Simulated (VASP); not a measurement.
# K6S2BrF (P4/mmm) in VASP: single point with PBEsol

Aim: the single point of K6S2BrF with PBEsol.

All numbers are computed with VASP 6.6.1; they aren't measurements. Logs are shortened: lines on timing, memory, paths and dates and some standing lists are left out, and cuts for length are marked.

## (1) The crystal as given

Symmetry: P4/mmm, No. 123, tetragonal system. The conventional cell has a = 5.797 Å, b = 5.797 Å, c = 11.599 Å, α = 90.00°, β = 90.00°, γ = 90.00°. F (site symmetry 4/mmm) has 12 K at 4.07 to 4.10 Å as nearest neighbours. Around Br (site symmetry 4/mmm) lie 12 K at 4.10 to 4.13 Å. S (site symmetry 4mm) is surrounded by 6 K at 2.90 Å. Around K (site symmetry 4/mmm) lie 2 S at 2.90 Å. K (site symmetry 4/mmm) is surrounded by 2 S at 2.90 Å. K (site symmetry 2mm) is surrounded by 2 S at 2.90 Å.

The cell was built by a generator and needn't be a form met in nature.

## (2) Single point, PBEsol, non-collinear spin, zero start, spin-orbit coupling

INCAR

```
PREC     = Accurate       # precision mode
ENCUT    = 520            # plane-wave cutoff, eV
EDIFF    = 1E-6           # SCF threshold, eV
ISMEAR   = 0              # smearing method
SIGMA    = 0.01           # smearing width, eV
LREAL    = False          # projectors in reciprocal space
LASPH    = True           # aspherical terms in the spheres
NELM     = 150            # most SCF steps
ALGO     = Normal         # electronic algorithm
ISIF     = 2              # what is computed and relaxed
LWAVE    = False          # write WAVECAR
LCHARG   = True           # write CHGCAR
MAGMOM   = 0 0 0 0 0 0 0 0 0 0 0 0 0 0 0 0 0 0 0 0 0 0 0 0 0 0 0 0 0 0 # initial moments
LORBIT   = 11             # projections on sites
LSORBIT  = True           # spin-orbit coupling
GGA_COMPAT= False        
LORBMOM  = True         
GGA      = PS             # functional
LVHAR    = True         
NBANDS   = 100            # bands
KPAR     = 4
```

KPOINTS

```
regular mesh
0
Gamma
  4 4 2
```

POSCAR

```
K6S2BrF
1.0
    5.7974571385      0.0000000000      0.0000000000
    0.0000000000      5.7974571385      0.0000000000
    0.0000000000      0.0000000000     11.5994874173
F Br S K
1 1 2 6
Direct
    0.0000000000      0.0000000000      0.0000000000
    0.0000000000      0.0000000000      0.5000000000
    0.5000000000      0.5000000000      0.2497775020
    0.5000000000      0.5000000000      0.7502224980
    0.5000000000      0.5000000000      0.0000000000
    0.5000000000      0.5000000000      0.5000000000
    0.5000000000      0.0000000000      0.2466342730
    0.5000000000      0.0000000000      0.7533657270
    0.0000000000      0.5000000000      0.2466342730
    0.0000000000      0.5000000000      0.7533657270
```

Potentials or basis: VASP PAW PBE potentials, release 64 (F, Br, S, K_sv).

On the command line:

```sh
$ cat potpaw_PBE.64/F/POTCAR potpaw_PBE.64/Br/POTCAR potpaw_PBE.64/S/POTCAR potpaw_PBE.64/K_sv/POTCAR > POTCAR
$ mpirun -np 4 vasp_ncl > vasp.out
```

OUTCAR:

```text
PREC = Accurate
   ENCUT = 520
   EDIFF = 1E-6
   ISMEAR = 0
   LREAL = False
   LASPH = True
   NELM = 150
   ISIF = 2
   LORBIT = 11
   LSORBIT = True
   GGA = PS

 ion  position               nearest neighbor table
   1  0.000  0.000  0.000-
   2  0.000  0.000  0.500-
   3  0.500  0.500  0.250-   5 2.90   7 2.90   9 2.90   7 2.90   9 2.90   6 2.90
   4  0.500  0.500  0.750-   5 2.90   8 2.90  10 2.90   8 2.90  10 2.90   6 2.90
   5  0.500  0.500  0.000-   3 2.90   4 2.90
   6  0.500  0.500  0.500-   3 2.90   4 2.90
   7  0.500  0.000  0.247-   3 2.90   3 2.90
   8  0.500  0.000  0.753-   4 2.90   4 2.90
   9  0.000  0.500  0.247-   3 2.90   3 2.90
  10  0.000  0.500  0.753-   4 2.90   4 2.90

  LATTYP: Found a simple tetragonal cell.
 ALAT       =     5.7974571385
 C/A-ratio  =     2.0007888183

  Lattice vectors:

 A1 = (   5.7974571385,   0.0000000000,   0.0000000000)
 A2 = (   0.0000000000,   5.7974571385,   0.0000000000)
 A3 = (   0.0000000000,   0.0000000000,  11.5994874173)

Analysis of symmetry for initial positions (statically):
=====================================================================
 Subroutine PRICEL returns:
 Original cell was already a primitive cell.

 Routine SETGRP: Setting up the symmetry group for a
 simple tetragonal supercell.

 Subroutine GETGRP returns: Found 16 space group operations
 (whereof 16 operations were pure point group operations)
 out of a pool of 16 trial point group operations.

The static configuration has the point symmetry D_4h.

Analysis of symmetry for dynamics (positions and initial velocities):
=====================================================================
 Subroutine PRICEL returns:
 Original cell was already a primitive cell.

 Routine SETGRP: Setting up the symmetry group for a
 simple tetragonal supercell.

 Subroutine GETGRP returns: Found 16 space group operations
 (whereof 16 operations were pure point group operations)
 out of a pool of 16 trial point group operations.

The dynamic configuration has the point symmetry D_4h.

Analysis of structural, dynamic, and magnetic symmetry:
=====================================================================
 Subroutine PRICEL returns:
 Original cell was already a primitive cell.

 Routine SETGRP: Setting up the symmetry group for a
 simple tetragonal supercell.

 Subroutine GETGRP returns: Found 16 space group operations
 (whereof 16 operations were pure point group operations)
 out of a pool of 16 trial point group operations.

The overall configuration has the point symmetry D_4h.

 Subroutine INISYM returns: Found 16 space group operations
 (whereof 16 operations are pure point group operations),
 and found     1 'primitive' translations

----------------------------------------------------------------------------------------

                                     Primitive cell

  volume of cell :     389.8647

  direct lattice vectors                    reciprocal lattice vectors
     5.797457139  0.000000000  0.000000000     0.172489417  0.000000000  0.000000000
     0.000000000  5.797457139  0.000000000     0.000000000  0.172489417  0.000000000
     0.000000000  0.000000000 11.599487417     0.000000000  0.000000000  0.086210706

  length of vectors
     5.797457139  5.797457139 11.599487417     0.172489417  0.172489417  0.086210706

  position of ions in fractional coordinates (direct lattice)
     0.000000000  0.000000000  0.000000000
     0.000000000  0.000000000  0.500000000
     0.500000000  0.500000000  0.249777502
     0.500000000  0.500000000  0.750222498
     0.500000000  0.500000000  0.000000000
     0.500000000  0.500000000  0.500000000
     0.500000000  0.000000000  0.246634273
     0.500000000  0.000000000  0.753365727
     0.000000000  0.500000000  0.246634273
     0.000000000  0.500000000  0.753365727

[... 1285 lines left out ...]
 -----------------------------------------------------------------------------
  energy-cutoff  :      520.00
  volume of cell :      389.86
      direct lattice vectors                 reciprocal lattice vectors
     5.797457139  0.000000000  0.000000000     0.172489417  0.000000000  0.000000000
     0.000000000  5.797457139  0.000000000     0.000000000  0.172489417  0.000000000
     0.000000000  0.000000000 11.599487417     0.000000000  0.000000000  0.086210706

 POSITION                                       TOTAL-FORCE (eV/Angst)
 -----------------------------------------------------------------------------------
      0.00000      0.00000      0.00000         0.000000      0.000000      0.000000
      0.00000      0.00000      5.79974         0.000000      0.000000      0.000000
      2.89873      2.89873      2.89729         0.000000      0.000000     -0.007599
      2.89873      2.89873      8.70220        -0.000000     -0.000000      0.007599
      2.89873      2.89873      0.00000         0.000000      0.000000      0.000000
      2.89873      2.89873      5.79974         0.000000      0.000000      0.000000
      2.89873      0.00000      2.86083        -0.000000      0.000000     -0.005348
      2.89873      0.00000      8.73866         0.000000      0.000000      0.005348
      0.00000      2.89873      2.86083         0.000000      0.000000     -0.005348
      0.00000      2.89873      8.73866         0.000000     -0.000000      0.005348
 -----------------------------------------------------------------------------------
    total drift:                                0.000000      0.000000     -0.000000

  FREE ENERGIE OF THE ION-ELECTRON SYSTEM (eV)
  ---------------------------------------------------
  free  energy   TOTEN  =       -31.7930684845 eV

  energy  without entropy=      -31.7930684845  energy(sigma->0) =      -31.79306848

 orbital moment (x)

 # of ion     p       d       tot
 ----------------------------------------
  1        -0.000   0.000  -0.000
  2         0.000  -0.000  -0.000
  3         0.000   0.000   0.000
  4        -0.000   0.000  -0.000
  5         0.000  -0.000  -0.000
  6        -0.000  -0.000  -0.000
  7         0.000   0.000   0.000
  8         0.000   0.000   0.000
  9        -0.000  -0.000  -0.000
 10        -0.000   0.000  -0.000
 ----------------------------------------
           -0.000  -0.000  -0.000

 orbital moment (y)

 # of ion     p       d       tot
 ----------------------------------------
  1         0.000   0.000   0.000
  2         0.000  -0.000   0.000
  3        -0.000   0.000  -0.000
  4        -0.000   0.000  -0.000
  5         0.000   0.000   0.000
  6        -0.000   0.000  -0.000
  7         0.000   0.000   0.000
  8         0.000   0.000   0.000
  9         0.000   0.000   0.000
 10         0.000   0.000   0.000
 ----------------------------------------
           -0.000   0.000  -0.000

 orbital moment (z)

 # of ion     p       d       tot
 ----------------------------------------
  1         0.000   0.000   0.000
  2         0.000   0.000   0.000
  3         0.000   0.000   0.000
  4         0.000   0.000   0.000
  5         0.000  -0.000  -0.000
  6         0.000   0.000   0.000
  7         0.000   0.000   0.000
  8         0.000   0.000   0.000
  9         0.000   0.000   0.000
 10         0.000   0.000   0.000
 ----------------------------------------
            0.000  -0.000  -0.000

 Spin-Orbit-Coupling matrix elements

 Ion:    1  E_soc:     -0.0004300
 l=   1
     0.0000000    -0.0000717    -0.0000716
    -0.0000717     0.0000000    -0.0000717
    -0.0000716    -0.0000717     0.0000000
 l=   2
     0.0000000     0.0000000     0.0000000     0.0000000     0.0000000
     0.0000000     0.0000000     0.0000000     0.0000000     0.0000000
     0.0000000     0.0000000     0.0000000     0.0000000     0.0000000
     0.0000000     0.0000000     0.0000000     0.0000000     0.0000000
     0.0000000     0.0000000     0.0000000     0.0000000     0.0000000
 l=   3
     0.0000000     0.0000000     0.0000000     0.0000000     0.0000000     0.0000000     0.0000000
     0.0000000     0.0000000     0.0000000     0.0000000     0.0000000     0.0000000     0.0000000
     0.0000000     0.0000000     0.0000000     0.0000000     0.0000000     0.0000000     0.0000000
     0.0000000     0.0000000     0.0000000     0.0000000     0.0000000     0.0000000     0.0000000
[... 169 lines left out ...]
 l=   2
     0.0000000    -0.0000000     0.0000000     0.0000001    -0.0000004
    -0.0000000     0.0000000    -0.0000001    -0.0000000    -0.0000000
     0.0000000    -0.0000001     0.0000000    -0.0000002     0.0000000
     0.0000001    -0.0000000    -0.0000002     0.0000000    -0.0000002
    -0.0000004    -0.0000000     0.0000000    -0.0000002     0.0000000
 l=   3
     0.0000000     0.0000000     0.0000000     0.0000000     0.0000000     0.0000000     0.0000000
     0.0000000     0.0000000     0.0000000     0.0000000     0.0000000     0.0000000     0.0000000
     0.0000000     0.0000000     0.0000000     0.0000000     0.0000000     0.0000000     0.0000000
     0.0000000     0.0000000     0.0000000     0.0000000     0.0000000     0.0000000     0.0000000
     0.0000000     0.0000000     0.0000000     0.0000000     0.0000000     0.0000000     0.0000000
     0.0000000     0.0000000     0.0000000     0.0000000     0.0000000     0.0000000     0.0000000
     0.0000000     0.0000000     0.0000000     0.0000000     0.0000000     0.0000000     0.0000000

 total charge

# of ion       s       p       d       tot
------------------------------------------
    1        1.729   4.268   0.000   5.997
    2        1.594   3.227   0.000   4.821
    3        1.313   2.443   0.000   3.756
    4        1.313   2.443   0.000   3.756
    5        1.964   5.573   0.036   7.573
    6        1.964   5.572   0.036   7.572
    7        1.964   5.573   0.036   7.573
    8        1.964   5.573   0.036   7.573
    9        1.964   5.573   0.036   7.573
   10        1.964   5.573   0.036   7.573
--------------------------------------------------
tot         17.731  45.818   0.218  63.767

 magnetization (x)

# of ion       s       p       d       tot
------------------------------------------
    1        0.000  -0.000   0.000  -0.000
    2        0.000   0.000   0.000   0.000
    3        0.000   0.000   0.000   0.000
    4        0.000   0.000   0.000   0.000
    5        0.000   0.000  -0.000  -0.000
    6        0.000  -0.000   0.000   0.000
    7        0.000   0.000   0.000   0.000
    8        0.000   0.000   0.000   0.000
    9        0.000   0.000   0.000   0.000
   10        0.000   0.000   0.000   0.000
--------------------------------------------------
tot          0.000  -0.000  -0.000  -0.000

 magnetization (y)

# of ion       s       p       d       tot
------------------------------------------
    1        0.000   0.000   0.000   0.000
    2       -0.000   0.000  -0.000  -0.000
    3        0.000   0.000   0.000   0.000
    4        0.000   0.000   0.000   0.000
    5        0.000   0.000   0.000   0.000
    6        0.000   0.000   0.000   0.000
    7        0.000   0.000   0.000   0.000
    8        0.000   0.000   0.000   0.000
    9        0.000   0.000   0.000   0.000
   10        0.000   0.000   0.000   0.000
--------------------------------------------------
tot          0.000   0.000   0.000   0.000

 magnetization (z)

# of ion       s       p       d       tot
------------------------------------------
    1        0.000   0.000   0.000   0.000
    2        0.000  -0.000   0.000  -0.000
    3        0.000   0.000   0.000   0.000
    4        0.000   0.000   0.000   0.000
    5        0.000   0.000  -0.000  -0.000
    6        0.000  -0.000   0.000  -0.000
    7        0.000   0.000  -0.000  -0.000
    8        0.000   0.000  -0.000  -0.000
    9        0.000   0.000  -0.000  -0.000
   10        0.000   0.000  -0.000   0.000
--------------------------------------------------
tot          0.000  -0.000  -0.000  -0.000
```

Run time: 9.5 min. Hardware: 4 MPI ranks of Intel Xeon Platinum 8488C (Sapphire Rapids), shared host; peak memory 1.8 GiB.

Results:

* Free energy: -31.7931 eV
* Pressure: 0.7 GPa
* Largest force: 0.008 eV/Å
* Net moment: 0.00 μB per cell
* Valence electrons inside the program's atomic spheres: F 6.00; Br 4.82; S 3.76; K 7.57

Forces on the atoms (eV/Å):
```
F    0.000  0.000  0.000
Br   0.000  0.000  0.000
S    0.000  0.000 -0.008
S    0.000  0.000  0.008
K    0.000  0.000  0.000
K    0.000  0.000  0.000
K    0.000  0.000 -0.005
K    0.000  0.000  0.005
K    0.000  0.000 -0.005
K    0.000  0.000  0.005
```

Moments on the atoms (μB; x, y, z):
```
F   0.00 0.00 0.00
Br  0.00 0.00 0.00
S   0.00 0.00 0.00
S   0.00 0.00 0.00
K   0.00 0.00 0.00
K   0.00 0.00 0.00
K   0.00 0.00 0.00
K   0.00 0.00 0.00
K   0.00 0.00 0.00
K   0.00 0.00 0.00
```

Caveat: the PAW data sets were made with another functional, which shifts forces and pressure a little.
